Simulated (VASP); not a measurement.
These are PBEsol GGA, VASP's PBE PAW potentials (set 64) (plane waves; VASP) values and carry that method's errors.

A VASP calculation is set up with these files.

### POSCAR
```
ErPd
1
    3.5273010000     0.0000000000     0.0000000000
    0.0000000000     3.5273010000     0.0000000000
    0.0000000000     0.0000000000     3.5273010000
Er Pd
1 1
Direct
  0.0000000000   0.0000000000   0.0000000000
  0.5000000000   0.5000000000   0.5000000000
```

INCAR:
```
# general
SYSTEM   =  ErPd
PREC     =  Accurate
ENCUT    =  300   # plane-wave cut-off (eV)
LREAL    =  .FALSE.   # projection in real space or not
LASPH    =  .TRUE.   # aspherical one-centre terms

# electronic loop
EDIFF    =  1E-6   # SCF stop (eV)
NELM     =  100   # most electronic steps
ALGO     =  Normal
LMAXMIX  =  6   # l cut-off of mixed one-centre charges

# smearing
ISMEAR   =  0
SIGMA    =  0.1

# functional
GGA      =  PS   # PBEsol

# spin
ISPIN    =  2   # spin-polarised

# ions
IBRION   =  2   # conjugate gradients
NSW      =  50
ISIF     =  3   # ions, shape and volume
EDIFFG   =  -0.01

# output
LWAVE    =  .FALSE.
LCHARG   =  .FALSE.
LORBIT   =  11
```

### KPOINTS
```
kpoints
0
Gamma
8 8 8
0 0 0
```

POTCAR, in this order: Er Pd (PBE.64 set). Program: vasp_std. The INCAR's line for the spin-polarised start is left out here.

What VASP printed:

OSZICAR:
```
...
DAV:  11    -0.128961795303E+02   -0.67347E-01   -0.11348E-01  5856   0.612E+00    0.911E+00
DAV:  12    -0.129031402221E+02   -0.69607E-02   -0.18438E-02  5082   0.103E+00    0.883E+00
DAV:  13    -0.129151582823E+02   -0.12018E-01   -0.60447E-03  4138   0.261E+00    0.359E+00
DAV:  14    -0.129035993160E+02    0.11559E-01   -0.14090E-02  4170   0.321E+00    0.181E+00
DAV:  15    -0.129060878335E+02   -0.24885E-02   -0.83064E-03  5138   0.178E+00    0.209E+00
DAV:  16    -0.129062960931E+02   -0.20826E-03   -0.15627E-03  5166   0.427E-01    0.147E+00
DAV:  17    -0.129067769552E+02   -0.48086E-03   -0.11618E-03  4860   0.103E+00    0.198E-01
DAV:  18    -0.129068733002E+02   -0.96345E-04   -0.60528E-04  5786   0.347E-01    0.339E-01
DAV:  19    -0.129068552086E+02    0.18092E-04   -0.31231E-04  4326   0.168E-01    0.700E-02
DAV:  20    -0.129068598994E+02   -0.46908E-05   -0.46550E-05  5442   0.583E-02    0.684E-02
DAV:  21    -0.129068585372E+02    0.13622E-05   -0.17836E-06  3148   0.375E-02    0.449E-02
DAV:  22    -0.129068578960E+02    0.64120E-06   -0.15989E-06  2690   0.248E-02
   1 F= -.12906858E+02 E0= -.12886086E+02  d E =-.129069E+02  mag=     2.4750
       N       E                     dE             d eps       ncg     rms          rms(c)
DAV:   1    -0.754999524652E+02   -0.62593E+02   -0.28970E+02  4396   0.346E+02    0.190E+03
DAV:   2    -0.389555368373E+03   -0.31406E+03   -0.27875E+03  4278   0.152E+03    0.843E+03
DAV:   3    -0.609919582932E+03   -0.22036E+03   -0.64187E+02  5574   0.204E+02    0.142E+04
DAV:   4    -0.105403408483E+03    0.50452E+03   -0.11755E+03  4938   0.334E+02    0.517E+03
DAV:   5    -0.734616008593E+02    0.31942E+02   -0.18701E+02  4656   0.974E+01    0.187E+03
DAV:   6    -0.578550964046E+02    0.15607E+02   -0.21944E+01  5336   0.358E+01    0.110E+03
DAV:   7    -0.222140917795E+02    0.35641E+02   -0.34465E+01  5832   0.519E+01    0.670E+02
DAV:   8    -0.231057182366E+02   -0.89163E+00   -0.68075E+01  4202   0.292E+02    0.536E+02
DAV:   9    -0.119137417805E+02    0.11192E+02   -0.32810E+01  4810   0.932E+01    0.370E+02
DAV:  10    -0.131466025803E+02   -0.12329E+01   -0.55371E+00  5264   0.214E+01    0.308E+02
DAV:  11    -0.133406870573E+02   -0.19408E+00   -0.19107E+00  5608   0.287E+01    0.189E+02
DAV:  12    -0.130522900065E+02    0.28840E+00   -0.11067E+00  5494   0.141E+01    0.170E+02
DAV:  13    -0.132064271899E+02   -0.15414E+00   -0.18075E-01  5492   0.105E+01    0.161E+02
DAV:  14    -0.133284227123E+02   -0.12200E+00   -0.10277E-01  4784   0.115E+01    0.117E+02
DAV:  15    -0.131100671289E+02    0.21836E+00   -0.13570E-01  4852   0.113E+01    0.936E+01
DAV:  16    -0.129648866919E+02    0.14518E+00   -0.79933E-02  4630   0.100E+01    0.795E+01
DAV:  17    -0.129932059692E+02   -0.28319E-01   -0.52281E-02  4900   0.114E+01    0.583E+01
DAV:  18    -0.129784987369E+02    0.14707E-01   -0.35540E-02  5268   0.264E+00    0.464E+01
DAV:  19    -0.129571970034E+02    0.21302E-01   -0.11582E-02  4658   0.344E+00    0.404E+01
DAV:  20    -0.129323096817E+02    0.24887E-01   -0.43071E-02  4244   0.664E+00    0.157E+01
DAV:  21    -0.129340385212E+02   -0.17288E-02   -0.11368E-02  6016   0.205E+00    0.893E+00
DAV:  22    -0.129340946802E+02   -0.56159E-04   -0.13546E-03  4130   0.226E-01    0.865E+00
DAV:  23    -0.129346795756E+02   -0.58490E-03   -0.53149E-04  5070   0.110E+00    0.735E+00
DAV:  24    -0.129346850684E+02   -0.54928E-05   -0.23616E-04  5422   0.200E-01    0.537E+00
DAV:  25    -0.129347817846E+02   -0.96716E-04   -0.60475E-05  5848   0.171E-01    0.363E+00
DAV:  26    -0.129347597606E+02    0.22024E-04   -0.14552E-05  4760   0.572E-02    0.331E+00
DAV:  27    -0.129345631511E+02    0.19661E-03   -0.63101E-05  3778   0.399E-01    0.240E+00
DAV:  28    -0.129344792433E+02    0.83908E-04   -0.47043E-05  4922   0.207E-01    0.153E+00
DAV:  29    -0.129344524717E+02    0.26772E-04   -0.19418E-05  4748   0.119E-01    0.109E+00
DAV:  30    -0.129344465015E+02    0.59702E-05   -0.50359E-06  3404   0.456E-02    0.769E-01
DAV:  31    -0.129344413662E+02    0.51353E-05   -0.35750E-06  3184   0.437E-02    0.386E-01
DAV:  32    -0.129344366812E+02    0.46850E-05   -0.40126E-06  2938   0.496E-02    0.113E-01
DAV:  33    -0.129344356255E+02    0.10557E-05   -0.14003E-06  1990   0.395E-02    0.124E-02
DAV:  34    -0.129344355255E+02    0.10007E-06   -0.75861E-07  2092   0.208E-02
   2 F= -.12934436E+02 E0= -.12916259E+02  d E =-.275776E-01  mag=     2.5140
       N       E                     dE             d eps       ncg     rms          rms(c)
DAV:   1    -0.228214695035E+02   -0.98870E+01   -0.49406E+01  4180   0.143E+02    0.108E+02
DAV:   2    -0.168909008256E+03   -0.14609E+03   -0.81617E+02  5590   0.535E+02    0.150E+02
DAV:   3    -0.868686153659E+01    0.16022E+03   -0.61624E+02  4212   0.202E+02    0.622E+02
DAV:   4    -0.105605852597E+02   -0.18737E+01   -0.10576E+02  4796   0.128E+02    0.365E+02
DAV:   5    -0.124061319925E+02   -0.18455E+01   -0.20140E+01  5042   0.260E+01    0.891E+01
DAV:   6    -0.128358603966E+02   -0.42973E+00   -0.56263E+00  5068   0.166E+01    0.157E+01
DAV:   7    -0.130015626400E+02   -0.16570E+00   -0.54147E-01  5534   0.109E+01    0.961E+00
DAV:   8    -0.129987957404E+02    0.27669E-02   -0.21970E-01  5564   0.580E+00    0.119E+01
DAV:   9    -0.129838294625E+02    0.14966E-01   -0.41605E-02  5748   0.214E+00    0.138E+01
DAV:  10    -0.129832679436E+02    0.56152E-03   -0.79764E-03  5900   0.120E+00    0.152E+01
DAV:  11    -0.129737482648E+02    0.95197E-02   -0.49863E-02  5112   0.524E+00    0.232E+01
DAV:  12    -0.129771786027E+02   -0.34303E-02   -0.14948E-02  6100   0.131E+00    0.289E+01
DAV:  13    -0.129777105852E+02   -0.53198E-03   -0.19827E-03  4734   0.103E+00    0.321E+01
DAV:  14    -0.129771603943E+02    0.55019E-03   -0.84312E-04  5496   0.467E-01    0.372E+01
DAV:  15    -0.129775441954E+02   -0.38380E-03   -0.20919E-04  5020   0.180E-01    0.363E+01
DAV:  16    -0.129781560616E+02   -0.61187E-03   -0.21002E-04  4646   0.587E-01    0.327E+01
DAV:  17    -0.129780235497E+02    0.13251E-03   -0.11708E-03  5040   0.689E-01    0.220E+01
DAV:  18    -0.129784772441E+02   -0.45369E-03   -0.13653E-03  4814   0.935E-01    0.933E+00
DAV:  19    -0.129789082586E+02   -0.43101E-03   -0.10037E-03  5398   0.100E+00    0.268E+00
DAV:  20    -0.129790198465E+02   -0.11159E-03   -0.39968E-04  5784   0.363E-01    0.253E+00
DAV:  21    -0.129787699018E+02    0.24994E-03   -0.17739E-04  4514   0.378E-01    0.352E+00
DAV:  22    -0.129787097587E+02    0.60143E-04   -0.77978E-05  5518   0.297E-01    0.120E+00
DAV:  23    -0.129787461702E+02   -0.36412E-04   -0.20472E-05  5144   0.130E-01    0.101E+00
DAV:  24    -0.129787467273E+02   -0.55700E-06   -0.37203E-05  4332   0.120E-01    0.758E-01
DAV:  25    -0.129787544618E+02   -0.77345E-05   -0.13546E-05  4828   0.603E-02    0.184E-01
DAV:  26    -0.129787583488E+02   -0.38870E-05   -0.42801E-06  3366   0.726E-02    0.158E-01
DAV:  27    -0.129787585557E+02   -0.20695E-06   -0.14832E-06  2338   0.302E-02
   3 F= -.12978759E+02 E0= -.12959244E+02  d E =-.719007E-01  mag=    -2.4929
       N       E                     dE             d eps       ncg     rms          rms(c)
DAV:   1    -0.129871880995E+02   -0.84298E-02   -0.31352E-02  3954   0.445E+00    0.161E+00
DAV:   2    -0.130467780262E+02   -0.59590E-01   -0.24553E-01  3288   0.209E+01    0.521E+00
DAV:   3    -0.129783199057E+02    0.68458E-01   -0.14419E-01  3438   0.206E+01    0.453E-01
DAV:   4    -0.129788110719E+02   -0.49117E-03   -0.64127E-03  4858   0.185E+00    0.246E-01
DAV:   5    -0.129787443854E+02    0.66686E-04   -0.85405E-04  5742   0.712E-01    0.962E-02
DAV:   6    -0.129787411282E+02    0.32572E-05   -0.15096E-04  5828   0.224E-01    0.825E-02
DAV:   7    -0.129787497759E+02   -0.86477E-05   -0.52572E-05  5634   0.430E-02    0.577E-02
DAV:   8    -0.129787566261E+02   -0.68502E-05   -0.10380E-05  5346   0.190E-02    0.519E-02
DAV:   9    -0.129787585873E+02   -0.19612E-05   -0.31056E-06  3740   0.374E-02    0.224E-02
DAV:  10    -0.129787580308E+02    0.55647E-06   -0.13606E-06  1956   0.499E-02
   4 F= -.12978758E+02 E0= -.12959297E+02  d E =-.719001E-01  mag=    -2.4936
```

OUTCAR:
```
------------------------ aborting loop because EDIFF is reached ----------------------------------------
  FORCE on cell =-STRESS in cart. coord.  units (eV):
  Direction    XX          YY          ZZ          XY          YZ          ZX
  --------------------------------------------------------------------------------------
  Total        0.0131509      0.0131509      0.0131509     -0.0000000     -0.0000000      0.0000000
  in kB        0.5195968      0.5195968      0.5195968     -0.0000000     -0.0000000      0.0000000
  external PRESSURE =       0.5195968 kB  Pullay stress =       0.0000000 kB
  volume of cell :       40.55
      direct lattice vectors                 reciprocal lattice vectors
     3.435574947  0.000000000 -0.000000000     0.291072096 -0.000000000 -0.000000000
     0.000000000  3.435574947  0.000000000    -0.000000000  0.291072096 -0.000000000
     0.000000000  0.000000000  3.435574947     0.000000000 -0.000000000  0.291072096
 POSITION                                       TOTAL-FORCE (eV/Angst)
 -----------------------------------------------------------------------------------
      0.00000      0.00000      0.00000        -0.000000      0.000000      0.000000
      1.71779      1.71779      1.71779         0.000000     -0.000000      0.000000
 -----------------------------------------------------------------------------------
    total drift:                               -0.000000      0.000000      0.000000
  FREE ENERGIE OF THE ION-ELECTRON SYSTEM (eV)
  ---------------------------------------------------
  free  energy   TOTEN  =       -12.9787580308 eV

  energy  without entropy=      -12.9398356081  energy(sigma->0) =      -12.95929682

 total charge

# of ion       s       p       d       f       tot
--------------------------------------------------
    1        2.113   5.772   0.417  11.318  19.619
    2        0.613   0.318   8.532   0.000   9.463
--------------------------------------------------
tot          2.726   6.089   8.949  11.318  29.082

 magnetization (x)

# of ion       s       p       d       f       tot
--------------------------------------------------
    1       -0.002   0.020  -0.012  -2.509  -2.503
    2        0.005   0.012  -0.006   0.000   0.011
--------------------------------------------------
tot          0.003   0.032  -0.018  -2.509  -2.492

 reached required accuracy - stopping structural energy minimisation
```
(Selected blocks of OUTCAR.)

File CONTCAR:
```
ErPd
   1.00000000000000
     3.4355749473007955    0.0000000000000000   -0.0000000000000000
     0.0000000000000000    3.4355749473007955    0.0000000000000000
     0.0000000000000000    0.0000000000000000    3.4355749473007955
  Er              Pd
     1     1
Direct
     0.0000000000000000    0.0000000000000000    0.0000000000000000
     0.5000000000000000    0.5000000000000000    0.5000000000000000
```

At this cut-off the stress carries a Pulay error, which pulls relaxed volumes low. Energy and stress use the plane-wave basis of the starting cell. The run has a spin-polarised start. Er's open 4f shell is in the valence with no Hubbard U and no spin–orbit coupling, which plain GGA describes poorly, so the moment and the 4f filling aren't reliable. The moment's change of sign between steps has no physical meaning here, as both directions are equivalent.

The structure comes from a computed database's ErPd entry (Pm-3m), with the starting cell scaled; how it stands against other phases isn't given here. This run relaxes it. Symmetry was kept, so distortions that lower it aren't found. The run is one of a series of settings (EDIFFG = -0.01, IBRION = 2, ISIF = 3, NSW = 50 against the base run), some of them coarse on purpose.
